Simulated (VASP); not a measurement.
Method: PBE GGA, VASP's PBE PAW potentials (set 64) (plane waves; VASP 6.6.1). For the first row: Numerical set-up: 520 eV cut-off, 12×12×12 Γ-centred mesh, first-order Methfessel-Paxton smearing of 0.10 eV, potentials Ti_sv Co.

| system | energy (eV/atom) |
|---|---|
| TiCo (CsCl type) | -7.8165 |
| Ti (hcp) | -7.8370 |
| Co (hcp) | -7.0358 |

The references are the elements' solids at the same level; no temperature or zero-point terms are added.

Problem. What is the formation energy per atom of TiCo?

Solution. The references average (1×(-7.8370) + 1×(-7.0358))/2 = -7.4364 eV, so the formation energy is -7.8165 − (-7.4364) = -0.380 eV/atom.
